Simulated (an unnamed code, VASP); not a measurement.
# Zr2CO2 (Zr2CO2 MXene, 4 layers): VASP beside the unnamed code, part 2 of 2

Aim: how closely do two programs agree when they are given the same cell, functional and k mesh? The cell is taken from a series of runs on this material, whose earlier steps may have relaxed, scaled, displaced or heated it; both programs get it as it stands.

VASP 6.6.1 and the unnamed code.

So far: Starting point; the unnamed code: single point, PBE with D3(BJ).

## 3. VASP: single point, PBE with D3(BJ)

Level of this step: PBE with D3(BJ); plane waves and PAW (C, Zr_sv, O) (VASP).

The same cell, functional, mesh and smearing now go to VASP, with its own data sets.

Lines of VASP's logs that name or quote its potential files are left out.

The input, INCAR:

```
SYSTEM = Zr2CO2
PREC = Accurate
ENCUT = 520
EDIFF = 1E-06
NELM = 120
ISMEAR = 0
SIGMA = 0.05
LREAL = Auto
ALGO = Normal
GGA = PE
IVDW = 12
NBANDS = 376
LASPH = .TRUE.
LORBIT = 11
LWAVE = .FALSE.
LCHARG = .FALSE.
ISIF = 2
GGA_COMPAT = .FALSE.
EFERMI = MIDGAP
KPAR = 4
```

The input, POSCAR:

```
Zr2CO2
1.0
    6.7524000000      0.0000000000      0.0000000000
   -3.3762000000      5.8477500000      0.0000000000
    0.0000000000      0.0000000000     40.7800000000
C Zr O
16 32 32
Direct
    0.0040400000      0.0001700000      0.2283500000
    0.0035100000      0.5016500000      0.2282000000
    0.4975100000      0.9955800000      0.2283000000
    0.4971700000      0.4989300000      0.2279400000
    0.0826500000      0.1677300000      0.4104400000
    0.0857800000      0.6698300000      0.4103400000
    0.5844300000      0.1679100000      0.4104600000
    0.5829800000      0.6668100000      0.4104000000
    0.9998100000      0.0021300000      0.5900300000
    0.9997800000      0.5004000000      0.5899200000
    0.5025800000      0.0010500000      0.5899700000
    0.5015200000      0.5029500000      0.5899000000
    0.0841100000      0.1695600000      0.7722600000
    0.0838900000      0.6647800000      0.7717100000
    0.5845000000      0.1685800000      0.7720800000
    0.5857800000      0.6663400000      0.7716800000
    0.1670400000      0.3349700000      0.2619300000
    0.3320200000      0.1635000000      0.1944800000
    0.1671500000      0.8351900000      0.2614400000
    0.3312100000      0.6648900000      0.1941500000
    0.6677000000      0.3345900000      0.2615400000
    0.8317400000      0.1671400000      0.1940700000
    0.6669700000      0.8342300000      0.2615200000
    0.8358600000      0.6686400000      0.1946600000
    0.2498800000      0.4987600000      0.4442700000
    0.4216500000      0.3354200000      0.3765700000
    0.2515300000      0.0016200000      0.4443200000
    0.4157200000      0.8333700000      0.3766800000
    0.7485500000      0.4978400000      0.4439500000
    0.9189700000      0.3323900000      0.3763800000
    0.7501700000      0.0007800000      0.4440800000
    0.9163400000      0.8343800000      0.3769400000
    0.1663300000      0.3353600000      0.6230400000
    0.3323100000      0.1661200000      0.5568300000
    0.1647900000      0.8338000000      0.6233500000
    0.3358600000      0.6666300000      0.5562100000
    0.6650300000      0.3336900000      0.6230500000
    0.8320800000      0.1646800000      0.5566000000
    0.6634400000      0.8299800000      0.6235500000
    0.8307100000      0.6655700000      0.5564000000
    0.2487900000      0.4987300000      0.8053100000
    0.4194100000      0.3373000000      0.7385700000
    0.2499100000      0.9987400000      0.8058100000
    0.4169100000      0.8341900000      0.7390100000
    0.7494100000      0.5028700000      0.8052500000
    0.9152300000      0.3328400000      0.7381800000
    0.7511400000      0.0010200000      0.8059900000
    0.9196600000      0.8359300000      0.7382300000
    0.3355100000      0.1665400000      0.2841900000
    0.1688100000      0.3358600000      0.1715100000
    0.3359300000      0.6669800000      0.2843300000
    0.1633700000      0.8342800000      0.1713600000
    0.8343800000      0.1682000000      0.2844100000
    0.6660200000      0.3344600000      0.1715300000
    0.8356300000      0.6668300000      0.2846300000
    0.6660600000      0.8341700000      0.1721100000
    0.4144300000      0.3319500000      0.4666500000
    0.2515400000      0.5009900000      0.3541800000
    0.4171200000      0.8349400000      0.4668000000
    0.2487600000      0.9981600000      0.3535500000
    0.9180600000      0.3363200000      0.4666400000
    0.7485600000      0.4993300000      0.3538900000
    0.9187900000      0.8349800000      0.4670700000
    0.7482000000      0.9951300000      0.3539300000
    0.3352000000      0.1670500000      0.6462700000
    0.1673700000      0.3330700000      0.5334400000
    0.3368100000      0.6688900000      0.6464500000
    0.1655800000      0.8340300000      0.5334400000
    0.8355800000      0.1693500000      0.6461600000
    0.6671200000      0.3343600000      0.5334500000
    0.8348400000      0.6663600000      0.6463100000
    0.6682200000      0.8315800000      0.5334300000
    0.4169000000      0.3318900000      0.8284400000
    0.2483200000      0.5007000000      0.7156300000
    0.4201300000      0.8349400000      0.8277700000
    0.2491100000      0.9967400000      0.7154900000
    0.9155200000      0.3326900000      0.8280300000
    0.7487600000      0.4982400000      0.7149100000
    0.9198000000      0.8361100000      0.8283700000
    0.7499700000      0.9997500000      0.7154800000
```

The input, KPOINTS:

```
Automatic mesh
0
Gamma
2 2 1
0 0 0
```

PAW data sets: C, Zr_sv and O (PBE family, release 64).

Launch:

```
> mpirun -np 8 vasp_std
```

Numbers of over 12 decimals in the logs are rounded to 6 here.

Output:

```text
[banner, memory and clock lines left out]
running    8 mpi-ranks, on    1 nodes
[...]
|                                                                             |
|           W    W    AA    RRRRR   N    N  II  N    N   GGGG   !!!           |
|           W    W   A  A   R    R  NN   N  II  NN   N  G    G  !!!           |
|           W    W  A    A  R    R  N N  N  II  N N  N  G       !!!           |
|           W WW W  AAAAAA  RRRRR   N  N N  II  N  N N  G  GGG   !            |
|           WW  WW  A    A  R   R   N   NN  II  N   NN  G    G                |
|           W    W  A    A  R    R  N    N  II  N    N   GGGG   !!!           |
|                                                                             |
|     For optimal performance we recommend to set                             |
|       NCORE = 2 up to number-of-cores-per-socket                            |
|     NCORE specifies how many cores store one orbital (NPAR=cpu/NCORE).      |
|     This setting can greatly improve the performance of VASP for DFT.       |
|     The default, NCORE=1 might be grossly inefficient on modern             |
|     multi-core architectures or massively parallel machines. Do your        |
|     Unfortunately you need to use the default for GW and RPA                |
|     calculations (for HF NCORE is supported but not extensively tested      |
|     yet).                                                                   |
|                                                                             |

 LDA part: xc-table for (Slater+PW92), standard interpolation
 POSCAR, INCAR and KPOINTS ok, starting setup
[...]
entering main loop
       N       E                     dE             d eps       ncg     rms          rms(c)
DAV:   1     0.721527121252E+04    0.72153E+04   -0.33658E+05  3088   0.163E+03
DAV:   2    -0.495202547284E+02   -0.72648E+04   -0.70342E+04  3504   0.480E+02
DAV:   3    -0.829469106187E+03   -0.77995E+03   -0.77182E+03  3936   0.141E+02
DAV:   4    -0.904417393471E+03   -0.74948E+02   -0.74864E+02  5008   0.366E+01
[...]
DAV:  25    -0.754662208763E+03   -0.97178E-05   -0.36057E-07  1936   0.612E-04    0.344E-04
DAV:  26    -0.754662212080E+03   -0.33162E-05   -0.19521E-07  1840   0.443E-04    0.163E-04
DAV:  27    -0.754662212727E+03   -0.64702E-06   -0.47645E-08  1768   0.300E-04
   1 F= -.77401047E+03 E0= -.77401047E+03  d E =-.226556E-29
```

Parts of OUTCAR (step 3):

```text
  FREE ENERGIE OF THE ION-ELECTRON SYSTEM (eV)
  ---------------------------------------------------
  free  energy   TOTEN  =      -774.0104653581 eV

  energy  without entropy=     -774.0104653581  energy(sigma->0) =     -774.01046536
```

## 4. Comparison

Known differences besides the potentials themselves: the cutoff is 420 eV in the unnamed code and 520 eV in VASP (PREC = Accurate, projectors in real space). Total energies have different zeros and are not compared.

Compared:

| quantity | unnamed code | VASP | difference |
| --- | --- | --- | --- |
| gap on the k mesh (eV) | 0.802 | 0.800 | +0.002 |

Forces on 10 of the 80 atoms, those with the largest forces and the largest differences (eV/Å; atoms numbered as in POSCAR):

| atom | unnamed code x, y, z | VASP x, y, z |
| --- | --- | --- |
| Zr33 | -0.205, -0.206, 1.146 | -0.203, -0.206, 1.144 |
| Zr34 | -0.023, -0.162, -1.252 | -0.022, -0.163, -1.249 |
| Zr36 | -0.442, -0.001, -0.969 | -0.445, -0.001, -0.969 |
| Zr37 | 0.309, -0.142, 1.187 | 0.311, -0.142, 1.184 |
| Zr39 | 0.066, 0.416, 1.014 | 0.069, 0.420, 1.011 |
| Zr40 | 0.378, 0.017, -1.066 | 0.381, 0.017, -1.064 |
| Zr44 | -0.054, -0.006, -1.175 | -0.052, -0.007, -1.173 |
| O65 | -0.092, 0.113, -0.795 | -0.093, 0.111, -0.770 |
| O67 | -0.127, 0.037, -0.783 | -0.133, 0.034, -0.759 |
| O71 | -0.086, 0.160, -0.760 | -0.087, 0.159, -0.734 |

The forces differ by 7.8 meV/Å r.m.s., which is 1.9 % of the r.m.s. force of 0.402 eV/Å (both taken over all components). A gap on the mesh is an upper bound, since the band edges may lie between its points. Where the cell holds vacuum, a pressure given here is an average over it and none of the material.

## 5. What came out

```
r.m.s. force difference (single point, PBE with D3(BJ)) : 1.9 % of the r.m.s. force
```

**Reading.** The r.m.s. force difference is 1.9 % of the r.m.s. force (single point, PBE with D3(BJ)), within the 3 % picked in this series as the mark of a large difference. Such differences can come from data sets, numerical settings and the points named under the comparisons, not from the functional's error against experiment.

[Lines on the potential files, build, host, timing and source positions are cut from VASP's logs without a mark.]

[Logs are printed without paths, hosts, clocks, repeated set-up lines and the standing remarks that a program may print on its own settings, such as how far it seeks lower states.]

[Hosts, paths, dates, database ids (printed as entryN), source tags and the programs' standing remarks are cut or masked in the printed files.]

[VASP runs that did not converge can be left out without a line of their own.]
